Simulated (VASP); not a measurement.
Method: PBE GGA, VASP's PBE PAW potentials (set 64) (plane waves; VASP 6.6.1).

VASP ran on this input.

INCAR:
```
ALGO = Normal
EDIFF = 1E-4
ENCUT = 400
GGA = PE
ISIF = 2
ISMEAR = 1
LASPH = .True.
LCHARG = .False.
LMAXMIX = 6
LREAL = .False.
LWAVE = .False.
NELM = 100
PREC = Accurate
SIGMA = 0.1
SYSTEM = Er
```

### POSCAR
```
Er
1
    1.8156000000    -3.1447110000     0.0000000000
    1.8156000000     3.1447110000     0.0000000000
    0.0000000000     0.0000000000     5.7018000000
Er
2
Direct
  0.3333330000   0.6666670000   0.2500000000
  0.6666670000   0.3333330000   0.7500000000
```

### KPOINTS
```
Automatic mesh
0
Gamma
10 10 6
0 0 0
```

POTCAR, in this order: Er_3 (PBE.64 set). Program: vasp_std.

The run wrote:

**OUTCAR**
```
 ion  position               nearest neighbor table
   1  0.333  0.667  0.250-   2 3.54   2 3.54   2 3.54   2 3.54   2 3.54   2 3.54
   2  0.667  0.333  0.750-   1 3.54   1 3.54   1 3.54   1 3.54   1 3.54   1 3.54
  LATTYP: Found a hexagonal cell.
 ALAT       =     3.6311996136
 C/A-ratio  =     1.5702248862
 Subroutine PRICEL returns:
 Original cell was already a primitive cell.
 Subroutine GETGRP returns: Found 24 space group operations
The static configuration has the point symmetry D_3d.
 The point group associated with its full space group is D_6h.
The dynamic configuration has the point symmetry D_3d.
 Subroutine INISYM returns: Found 24 space group operations
 Subroutine IBZKPT returns following result:
 Found     56 irreducible k-points:

 Following reciprocal coordinates:
            Coordinates               Weight
  0.000000  0.000000  0.000000      1.000000
  0.100000  0.000000  0.000000      6.000000
  0.200000  0.000000  0.000000      6.000000
  0.300000  0.000000  0.000000      6.000000
  0.400000  0.000000  0.000000      6.000000
  0.500000 -0.000000  0.000000      3.000000
  0.100000  0.100000  0.000000      6.000000
  0.200000  0.100000  0.000000     12.000000
  0.300000  0.100000  0.000000     12.000000
  0.400000  0.100000  0.000000     12.000000
  0.200000  0.200000  0.000000      6.000000
  0.300000  0.200000  0.000000     12.000000
  0.400000  0.200000  0.000000      6.000000
  0.300000  0.300000  0.000000      6.000000
  0.000000  0.000000  0.166667      2.000000
  0.100000  0.000000  0.166667     12.000000
  0.200000  0.000000  0.166667     12.000000
  0.300000  0.000000  0.166667     12.000000
  0.400000  0.000000  0.166667     12.000000
  0.500000 -0.000000  0.166667      6.000000
  0.100000  0.100000  0.166667     12.000000
  0.200000  0.100000  0.166667     24.000000
  0.300000  0.100000  0.166667     24.000000
  0.400000  0.100000  0.166667     24.000000
  0.200000  0.200000  0.166667     12.000000
  0.300000  0.200000  0.166667     24.000000
  0.400000  0.200000  0.166667     12.000000
  0.300000  0.300000  0.166667     12.000000
  0.000000  0.000000  0.333333      2.000000
  0.100000  0.000000  0.333333     12.000000
  0.200000  0.000000  0.333333     12.000000
  0.300000  0.000000  0.333333     12.000000
  0.400000  0.000000  0.333333     12.000000
  0.500000 -0.000000  0.333333      6.000000
  0.100000  0.100000  0.333333     12.000000
  0.200000  0.100000  0.333333     24.000000
  0.300000  0.100000  0.333333     24.000000
  0.400000  0.100000  0.333333     24.000000
  0.200000  0.200000  0.333333     12.000000
  0.300000  0.200000  0.333333     24.000000
   k-points           NKPTS =     56   k-points in BZ     NKDIM =     56   number of bands    NBANDS=     13
   number of dos      NEDOS =    301   number of ions     NIONS =      2
   total plane-waves  NPLWV =  23040
   dimension x,y,z NGX =    24 NGY =   24 NGZ =   40
   dimension x,y,z NGXF=    48 NGYF=   48 NGZF=   80
   ions per type =               2
   PREC   = accura    normal or accurate (medium, high low for compatibility)
   ISTART =      0    job   : 0-new  1-cont  2-samecut
   ICHARG =      2    charge: 1-file 2-atom 10-const
   ISPIN  =      1    spin polarized calculation?
   LNONCOLLINEAR =      F non collinear calculations
   LSORBIT =      F    spin-orbit coupling
   INIWAV =      1    electr: 0-lowe 1-rand  2-diag
   ENCUT  =  400.0 eV  29.40 Ry    5.42 a.u.   5.92  5.92  9.30*2*pi/ulx,y,z
   NELM   =    100;   NELMIN=  2; NELMDL= -5     # of ELM steps
   EDIFF  = 0.1E-03   stopping-criterion for ELM
   LREAL  =      F    real-space projection
...
```

OSZICAR:
```
       N       E                     dE             d eps       ncg     rms          rms(c)
DAV:   1     0.418702932519E+02    0.41870E+02   -0.77370E+03  2455   0.115E+03
DAV:   2    -0.649077049651E+01   -0.48361E+02   -0.47185E+02  2424   0.494E+02
DAV:   3    -0.888242766092E+01   -0.23917E+01   -0.22306E+01  2624   0.581E+01
DAV:   4    -0.897510802828E+01   -0.92680E-01   -0.83784E-01  2641   0.101E+01
DAV:   5    -0.897957375293E+01   -0.44657E-02   -0.44473E-02  2593   0.173E+00    0.233E+01
DAV:   6    -0.896804932959E+01    0.11524E-01   -0.35171E-02  2464   0.341E+00    0.139E+01
DAV:   7    -0.897404963509E+01   -0.60003E-02   -0.62788E-02  2404   0.451E+00    0.353E-01
DAV:   8    -0.897378561807E+01    0.26402E-03   -0.42614E-03  2383   0.101E+00    0.774E-02
DAV:   9    -0.897378995785E+01   -0.43398E-05   -0.11798E-04  1463   0.200E-01
   1 F= -.89737900E+01 E0= -.89749967E+01  d E =0.362018E-02
```

### OUTCAR
```
------------------------ aborting loop because EDIFF is reached ----------------------------------------
  FORCE on cell =-STRESS in cart. coord.  units (eV):
  Direction    XX          YY          ZZ          XY          YZ          ZX
  --------------------------------------------------------------------------------------
  Total       -0.7782012     -0.7782010     -1.2087708      0.0000000     -0.0000000      0.0000000
  in kB      -19.1495959    -19.1495904    -29.7448416      0.0000000     -0.0000000      0.0000000
  external PRESSURE =     -22.6813426 kB  Pullay stress =       0.0000000 kB
  volume of cell :       65.11
      direct lattice vectors                 reciprocal lattice vectors
     1.815600000 -3.144711000  0.000000000     0.275391055 -0.158997122  0.000000000
     1.815600000  3.144711000  0.000000000     0.275391055  0.158997122  0.000000000
     0.000000000  0.000000000  5.701800000     0.000000000  0.000000000  0.175383212
 POSITION                                       TOTAL-FORCE (eV/Angst)
 -----------------------------------------------------------------------------------
      1.81560      1.04824      1.42545         0.000000      0.000000      0.000000
      1.81560     -1.04824      4.27635        -0.000000     -0.000000      0.000000
 -----------------------------------------------------------------------------------
    total drift:                                0.000003      0.000091     -0.000012
  FREE ENERGIE OF THE ION-ELECTRON SYSTEM (eV)
  ---------------------------------------------------
  free  energy   TOTEN  =        -8.9737899578 eV

  energy  without entropy=       -8.9774101392  energy(sigma->0) =       -8.97499668
```
(Selected blocks of OUTCAR.)

File OUTCAR:
```
 val. band max:        2.6982325715   @ k =   0.4000   0.0000   0.1667

 cond. band min:       2.7392519207   @ k =   0.2000   0.0000   0.1667


 Fermi energy:         2.7021785822

 k-point     1 :       0.0000    0.0000    0.0000
  band No.  band energies     occupation
      1     -22.3528      2.00000
      2     -21.9459      2.00000
      3     -21.9459      2.00000
      4     -21.8661      2.00000
      5     -21.8661      2.00000
      6     -21.8311      2.00000
      7      -2.6469      2.00000
      8       0.5475      2.00000
      9       3.5120     -0.00000
     10       4.6222     -0.00000
     11       4.6271     -0.00000
     12       4.9631      0.00000
     13       5.3102      0.00000

 k-point     2 :       0.1000    0.0000    0.0000
  band No.  band energies     occupation
      1     -22.3375      2.00000
      2     -21.9766      2.00000
      3     -21.9564      2.00000
      4     -21.8986      2.00000
      5     -21.8703      2.00000
      6     -21.8385      2.00000
      7      -2.4252      2.00000
      8       0.7679      2.00000
      9       3.3179     -0.00000
     10       4.1250     -0.00000
     11       4.8412      0.00000
     12       5.0210      0.00000
     13       5.3391      0.00000

 k-point     3 :       0.2000    0.0000    0.0000
  band No.  band energies     occupation
      1     -22.2944      2.00000
      2     -22.0573      2.00000
      3     -21.9829      2.00000
      4     -21.9812      2.00000
      5     -21.8823      2.00000
      6     -21.8607      2.00000
      7      -1.7974      2.00000
      8       1.3335      2.00000
      9       2.8625     -0.04586
     10       3.4258     -0.00000
     11       4.4629     -0.00000
     12       5.0820      0.00000
     13       5.3913      0.00000

 k-point     4 :       0.3000    0.0000    0.0000
  band No.  band energies     occupation
      1     -22.2326      2.00000
      2     -22.1576      2.00000
      3     -22.0787      2.00000
...
```

The 4f electrons are frozen in the core of the lanthanide potential, so 4f levels and their magnetism are missing. Er is a metal: the band maximum and minimum printed above are only the levels nearest the Fermi energy on this k-mesh, not the edges of a gap.

The compound is Er in the hcp structure. The cell was not relaxed at this level. The run is one of a series of settings (EDIFF = 1E-4 against the base run), some of them coarse on purpose.
